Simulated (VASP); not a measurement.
# Driving VASP from ASE on HfC, part 2 of 4

Do ASE scripts that read HfC from different structure formats give one answer, and do several routes find one equilibrium volume? All runs use PBEsol. Left out of this account: 1 further run (self-consistent run: a reference on another mesh). The start is a cell from a database of measured crystal structures.

VASP 6.6.1; PBEsol; plane waves and PAW (Hf_pv, C).

So far. Step 2 (Self-consistent run (PBEsol, through ASE)): The pressure is -7.03 GPa and the largest force 0.000 eV/Å, so the cell is not at a minimum at these settings.

The database entry behind the starting cell differs from later determinations by our own check (about 0.2 % long), so it need not match the best structure at ambient conditions.

### 3. Self-consistent run (PBEsol, through ASE), try 2

System of this step: HfC. The structure is cubic, space group Fm-3m (No. 225). The conventional cell has a = 4.650 Å, b = 4.650 Å, c = 4.650 Å, α = 90.00°, β = 90.00°, γ = 90.00°. Hf has 6 C at 2.33 Å nearest. Nearest to C lie 6 Hf at 2.33 Å. Farther neighbours are not listed.

The single point through ASE, with the structure read from a CIF with its space group. The file expands to the conventional cell of 8 atoms, on a 6×6×6 mesh.

run.py reads:

```python
import numpy as np
from ase.calculators.vasp import Vasp
from ase.io import read
from ase.dft.bandgap import bandgap

atoms = read('HfC.cif')

calc = Vasp(
    xc='pbesol',
    pp='PBE',
    prec='Accurate',
    encut=520,
    ediff=1e-06,
    nelm=100,
    ismear=-1,
    sigma=0.05,
    lreal=False,
    algo='Normal',
    nbands=36,
    lasph=True,
    lorbit=11,
    lwave=False,
    lcharg=False,
    kpar=2,
    isif=2,
    pp_version='64',
    setups={'Hf': '_pv', 'C': ''},
    kpts=(6, 6, 6),
    gamma=True,
    txt='vasp.out',
)
atoms.calc = calc

print("energy (eV):", round(atoms.get_potential_energy(), 6))
print("Fermi level (eV):", round(calc.get_fermi_level(), 4))
print("forces (eV/A):")
print(np.round(atoms.get_forces(), 4))
print("stress (GPa, Voigt, tension positive):", np.round(atoms.get_stress() * 160.21766, 3))
gap, p1, p2 = bandgap(calc, direct=False)
print("gap on the mesh (eV):", round(gap, 4))
```

HfC.cif reads:

```cif
data_HfC
_cell_length_a 4.65000000
_cell_length_b 4.65000000
_cell_length_c 4.65000000
_cell_angle_alpha 90.00000000
_cell_angle_beta 90.00000000
_cell_angle_gamma 90.00000000
_space_group_name_H-M_alt 'Fm-3m'
_space_group_name_Hall '-F 4 2 3'
_space_group_IT_number 225
loop_
_space_group_symop_operation_xyz
'x,y,z'
'-x,-y,-z'
'-y,x,z'
'y,-x,-z'
'-x,-y,z'
'x,y,-z'
'y,-x,z'
'-y,x,-z'
'x,-y,-z'
'-x,y,z'
'-y,-x,-z'
'y,x,z'
'-x,y,-z'
'x,-y,z'
'y,x,-z'
'-y,-x,z'
'z,x,y'
'-z,-x,-y'
'z,-y,x'
'-z,y,-x'
'z,-x,-y'
'-z,x,y'
'z,y,-x'
'-z,-y,x'
'-z,x,-y'
'z,-x,y'
'-z,-y,-x'
'z,y,x'
'-z,-x,y'
'z,x,-y'
'-z,y,x'
'z,-y,-x'
'y,z,x'
'-y,-z,-x'
'x,z,-y'
'-x,-z,y'
'-y,z,-x'
'y,-z,x'
'-x,z,y'
'x,-z,-y'
'-y,-z,x'
'y,z,-x'
'-x,-z,-y'
'x,z,y'
'y,-z,-x'
'-y,z,x'
'x,-z,y'
'-x,z,-y'
'x,y+1/2,z+1/2'
'-x,-y+1/2,-z+1/2'
'-y,x+1/2,z+1/2'
'y,-x+1/2,-z+1/2'
'-x,-y+1/2,z+1/2'
'x,y+1/2,-z+1/2'
'y,-x+1/2,z+1/2'
'-y,x+1/2,-z+1/2'
'x,-y+1/2,-z+1/2'
'-x,y+1/2,z+1/2'
'-y,-x+1/2,-z+1/2'
'y,x+1/2,z+1/2'
'-x,y+1/2,-z+1/2'
'x,-y+1/2,z+1/2'
'y,x+1/2,-z+1/2'
'-y,-x+1/2,z+1/2'
'z,x+1/2,y+1/2'
'-z,-x+1/2,-y+1/2'
'z,-y+1/2,x+1/2'
'-z,y+1/2,-x+1/2'
'z,-x+1/2,-y+1/2'
'-z,x+1/2,y+1/2'
'z,y+1/2,-x+1/2'
'-z,-y+1/2,x+1/2'
'-z,x+1/2,-y+1/2'
'z,-x+1/2,y+1/2'
'-z,-y+1/2,-x+1/2'
'z,y+1/2,x+1/2'
'-z,-x+1/2,y+1/2'
'z,x+1/2,-y+1/2'
'-z,y+1/2,x+1/2'
'z,-y+1/2,-x+1/2'
'y,z+1/2,x+1/2'
'-y,-z+1/2,-x+1/2'
'x,z+1/2,-y+1/2'
'-x,-z+1/2,y+1/2'
'-y,z+1/2,-x+1/2'
'y,-z+1/2,x+1/2'
'-x,z+1/2,y+1/2'
'x,-z+1/2,-y+1/2'
'-y,-z+1/2,x+1/2'
'y,z+1/2,-x+1/2'
'-x,-z+1/2,-y+1/2'
'x,z+1/2,y+1/2'
'y,-z+1/2,-x+1/2'
'-y,z+1/2,x+1/2'
'x,-z+1/2,y+1/2'
'-x,z+1/2,-y+1/2'
'x+1/2,y,z+1/2'
'-x+1/2,-y,-z+1/2'
'-y+1/2,x,z+1/2'
'y+1/2,-x,-z+1/2'
'-x+1/2,-y,z+1/2'
'x+1/2,y,-z+1/2'
'y+1/2,-x,z+1/2'
'-y+1/2,x,-z+1/2'
'x+1/2,-y,-z+1/2'
'-x+1/2,y,z+1/2'
'-y+1/2,-x,-z+1/2'
'y+1/2,x,z+1/2'
'-x+1/2,y,-z+1/2'
'x+1/2,-y,z+1/2'
'y+1/2,x,-z+1/2'
'-y+1/2,-x,z+1/2'
'z+1/2,x,y+1/2'
'-z+1/2,-x,-y+1/2'
'z+1/2,-y,x+1/2'
'-z+1/2,y,-x+1/2'
'z+1/2,-x,-y+1/2'
'-z+1/2,x,y+1/2'
'z+1/2,y,-x+1/2'
'-z+1/2,-y,x+1/2'
'-z+1/2,x,-y+1/2'
'z+1/2,-x,y+1/2'
'-z+1/2,-y,-x+1/2'
'z+1/2,y,x+1/2'
'-z+1/2,-x,y+1/2'
'z+1/2,x,-y+1/2'
'-z+1/2,y,x+1/2'
'z+1/2,-y,-x+1/2'
'y+1/2,z,x+1/2'
'-y+1/2,-z,-x+1/2'
'x+1/2,z,-y+1/2'
'-x+1/2,-z,y+1/2'
'-y+1/2,z,-x+1/2'
'y+1/2,-z,x+1/2'
'-x+1/2,z,y+1/2'
'x+1/2,-z,-y+1/2'
'-y+1/2,-z,x+1/2'
'y+1/2,z,-x+1/2'
'-x+1/2,-z,-y+1/2'
'x+1/2,z,y+1/2'
'y+1/2,-z,-x+1/2'
'-y+1/2,z,x+1/2'
'x+1/2,-z,y+1/2'
'-x+1/2,z,-y+1/2'
'x+1/2,y+1/2,z'
'-x+1/2,-y+1/2,-z'
'-y+1/2,x+1/2,z'
'y+1/2,-x+1/2,-z'
'-x+1/2,-y+1/2,z'
'x+1/2,y+1/2,-z'
'y+1/2,-x+1/2,z'
'-y+1/2,x+1/2,-z'
'x+1/2,-y+1/2,-z'
'-x+1/2,y+1/2,z'
'-y+1/2,-x+1/2,-z'
'y+1/2,x+1/2,z'
'-x+1/2,y+1/2,-z'
'x+1/2,-y+1/2,z'
'y+1/2,x+1/2,-z'
'-y+1/2,-x+1/2,z'
'z+1/2,x+1/2,y'
'-z+1/2,-x+1/2,-y'
'z+1/2,-y+1/2,x'
'-z+1/2,y+1/2,-x'
'z+1/2,-x+1/2,-y'
'-z+1/2,x+1/2,y'
'z+1/2,y+1/2,-x'
'-z+1/2,-y+1/2,x'
'-z+1/2,x+1/2,-y'
'z+1/2,-x+1/2,y'
'-z+1/2,-y+1/2,-x'
'z+1/2,y+1/2,x'
'-z+1/2,-x+1/2,y'
'z+1/2,x+1/2,-y'
'-z+1/2,y+1/2,x'
'z+1/2,-y+1/2,-x'
'y+1/2,z+1/2,x'
'-y+1/2,-z+1/2,-x'
'x+1/2,z+1/2,-y'
'-x+1/2,-z+1/2,y'
'-y+1/2,z+1/2,-x'
'y+1/2,-z+1/2,x'
'-x+1/2,z+1/2,y'
'x+1/2,-z+1/2,-y'
'-y+1/2,-z+1/2,x'
'y+1/2,z+1/2,-x'
'-x+1/2,-z+1/2,-y'
'x+1/2,z+1/2,y'
'y+1/2,-z+1/2,-x'
'-y+1/2,z+1/2,x'
'x+1/2,-z+1/2,y'
'-x+1/2,z+1/2,-y'
loop_
_atom_site_label
_atom_site_type_symbol
_atom_site_symmetry_multiplicity
_atom_site_Wyckoff_symbol
_atom_site_fract_x
_atom_site_fract_y
_atom_site_fract_z
_atom_site_occupancy
Hf1 Hf 4 b 0.5000000000 0.0000000000 0.0000000000 1
C1 C 4 a 0.0000000000 0.0000000000 0.0000000000 1
```

PAW data sets: Hf_pv and C (PBE family, release 64).

The run is started by

```console
export ASE_VASP_COMMAND="mpirun -np 2 vasp_std"
python run.py
```

The log of the run:

```text
energy (eV): -88.760701
Fermi level (eV): 5.7176
forces (eV/A):
[[ 0. -0. -0.]
 [-0. -0. -0.]
 [ 0.  0.  0.]
 [-0. -0.  0.]
 [-0. -0. -0.]
 [-0.  0. -0.]
 [ 0. -0.  0.]
 [-0. -0. -0.]]
stress (GPa, Voigt, tension positive): [ 7.058  7.058  7.058 -0.    -0.    -0.   ]
gap on the mesh (eV): 0.0
```

Wall time 38 s (2 MPI ranks of AMD EPYC 7R43, shared host); peak memory 0.39 GiB.

ASE turned this into the INCAR:

```
ENCUT = 520.000000
SIGMA = 0.050000
EDIFF = 1.00e-06
ALGO = Normal
GGA = PS
PREC = Accurate
ISIF = 2
ISMEAR = -1
KPAR = 2
LORBIT = 11
NBANDS = 36
NELM = 100
LASPH = .TRUE.
LCHARG = .FALSE.
LWAVE = .FALSE.
LREAL = .FALSE.
```

ASE turned this into the KPOINTS:

```
KPOINTS created by Atomic Simulation Environment
0
Gamma
6 6 6
0 0 0
```

VASP's own log, vasp.out:

```text
[banner, memory and clock lines left out]
running    2 mpi-ranks, on    1 nodes
 distrk:  each k-point on    1 cores,    2 groups
 distr:  one band on    1 cores,    1 groups

 POSCAR found type information on POSCAR HfC
 POSCAR found :  2 types and       8 ions
 [... a notice as in an earlier step ...]

 LDA part: xc-table for (Slater+PW92), standard interpolation
 POSCAR, INCAR and KPOINTS ok, starting setup
 FFT: planning ... GRIDC
 FFT: planning ... GRID_SOFT
 FFT: planning ... GRID
 WAVECAR not read
 entering main loop
       N       E                     dE             d eps       ncg     rms          rms(c)
DAV:   1     0.232384076200E+03    0.23238E+03   -0.30973E+04  1440   0.153E+03
DAV:   2    -0.835183660190E+02   -0.31590E+03   -0.30642E+03  1784   0.358E+02
DAV:   3    -0.100103009292E+03   -0.16585E+02   -0.16385E+02  1756   0.601E+01
DAV:   4    -0.100343686458E+03   -0.24068E+00   -0.24011E+00  1772   0.784E+00
DAV:   5    -0.100347004941E+03   -0.33185E-02   -0.33170E-02  1760   0.859E-01    0.116E+02
DAV:   6    -0.890675269477E+02    0.11279E+02   -0.74173E+01  1552   0.267E+01    0.793E+01
DAV:   7    -0.888410545216E+02    0.22647E+00   -0.44397E+00  1684   0.920E+00    0.342E+01
DAV:   8    -0.887858777030E+02    0.55177E-01   -0.23223E-01  1724   0.241E+00    0.620E+00
DAV:   9    -0.887665267737E+02    0.19351E-01   -0.13936E-01  1704   0.137E+00    0.500E+00
DAV:  10    -0.887638778336E+02    0.26489E-02   -0.92439E-03  1644   0.471E-01    0.267E-01
DAV:  11    -0.887636945006E+02    0.18333E-03   -0.14670E-03  1736   0.151E-01    0.314E-01
DAV:  12    -0.887636883561E+02    0.61445E-05   -0.30565E-05  1752   0.224E-02    0.119E-01
DAV:  13    -0.887636885557E+02   -0.19960E-06   -0.15992E-06  1192   0.620E-03
   1 F= -.88763689E+02 E0= -.88760701E+02  d E =-.597439E-02
```

OUTCAR, selected parts (step 3):

```text
  LATTYP: Found a simple cubic cell.
 ALAT       =     4.6500000000

The static configuration has the point symmetry O_h .

 Found     20 irreducible k-points:

   k-points           NKPTS =     20   k-points in BZ     NKDIM =     20   number of bands    NBANDS=     36

   dimension x,y,z NGX =    36 NGY =   36 NGZ =   36
   dimension x,y,z NGXF=    72 NGYF=   72 NGZF=   72

   ENCUT  =  520.0 eV  38.22 Ry    6.18 a.u.   8.65  8.65  8.65*2*pi/ulx,y,z

   NELECT =      56.0000    total number of electrons

 E-fermi :   5.7176

 k-point     1 :       0.0000    0.0000    0.0000
  band No.  band energies     occupation
    ...
     24       5.7277      0.90008
     25       5.7277      0.90008
     26       5.7277      0.90008
     27       5.7277      0.90008
     28       5.7277      0.90008
     29       6.8336      0.00000
     30       6.8336      0.00000
     31       6.8336      0.00000
     32       7.1509      0.00000
     33       7.1509      0.00000
    ...

 k-point     2 :       0.1667    0.0000    0.0000
  band No.  band energies     occupation
    ...
     23       4.8269      2.00000
     24       4.8269      2.00000
     25       5.2910      1.99961
     26       5.6359      1.67383
     27       5.6359      1.67383
     28       6.0909      0.00114
     29       6.0909      0.00114
     30       6.4026      0.00000
     31       6.4026      0.00000
     32       6.8231      0.00000
    ...

  Total       -4.4295499     -4.4295499     -4.4295499      0.0000000     -0.0000000      0.0000000
  in kB      -70.5848212    -70.5848212    -70.5848212      0.0000000     -0.0000000      0.0000000
  external PRESSURE =     -70.5848212 kB  Pullay stress =       0.0000000 kB

  energy-cutoff  :      520.00
  volume of cell :      100.54
      direct lattice vectors                 reciprocal lattice vectors
     4.650000000  0.000000000  0.000000000     0.215053763  0.000000000  0.000000000
     0.000000000  4.650000000  0.000000000     0.000000000  0.215053763  0.000000000
     0.000000000  0.000000000  4.650000000     0.000000000  0.000000000  0.215053763

 POSITION                                       TOTAL-FORCE (eV/Angst)
 -----------------------------------------------------------------------------------
      2.32500      0.00000      0.00000         0.000000     -0.000000     -0.000000
      0.00000      2.32500      0.00000        -0.000000     -0.000000     -0.000000
      0.00000      0.00000      2.32500         0.000000      0.000000      0.000000
      2.32500      2.32500      2.32500        -0.000000     -0.000000      0.000000
      0.00000      0.00000      0.00000        -0.000000     -0.000000     -0.000000
      0.00000      2.32500      2.32500        -0.000000      0.000000     -0.000000
      2.32500      0.00000      2.32500         0.000000     -0.000000      0.000000
      2.32500      2.32500      0.00000        -0.000000     -0.000000     -0.000000
 -----------------------------------------------------------------------------------
    total drift:                                0.000000      0.000000     -0.000000

  FREE ENERGIE OF THE ION-ELECTRON SYSTEM (eV)
  ---------------------------------------------------
  free  energy   TOTEN  =       -88.7636885557 eV

  energy  without entropy=      -88.7577141614  energy(sigma->0) =      -88.76070136

 total charge
# of ion       s       p       d       tot
------------------------------------------
    1        0.312   6.625   1.678   8.614
    2        0.312   6.625   1.678   8.614
    3        0.312   6.625   1.678   8.614
    4        0.312   6.625   1.678   8.614
    5        0.868   1.499   0.000   2.366
    6        0.868   1.499   0.000   2.366
    7        0.868   1.499   0.000   2.366
    8        0.868   1.499   0.000   2.366
--------------------------------------------------
tot          4.717  32.492   6.713  43.922

[... 1 part as in an earlier step ...]

[... 7 further parts left out ...]
```

At this level the cell is under a tension of 7.1 GPa, so at these settings it is away from equilibrium.

Numbers from this step:

```yaml
scf_cycles: 13
electrons: 56
bands: 36
irreducible_k_points: 20
free_energy_toten: -88.7637 eV
energy_at_zero_smearing: -88.7607 eV
fermi_energy: 5.718 eV
pressure: -7.058 GPa
```

The energy lies -5.43 meV an atom from the first script, since this cell and mesh sample the zone at other points.

[end of part 2 of 4]

[Lines on the potential files, build, host, timing and source positions are cut from VASP's logs without a mark.]

[Logs are printed without paths, hosts, clocks, repeated set-up lines and the standing remarks that a program may print on its own settings, such as how far it seeks lower states.]

[Hosts, paths, dates, database ids (printed as entryN), source tags and the programs' standing remarks are cut or masked in the printed files.]

[A measured line is paired with the nearest computed mode of its activity, which favours agreement.]

[In band tables of VASP the shares of atoms and orbitals are scaled to a sum of 1 inside the atoms' spheres.]
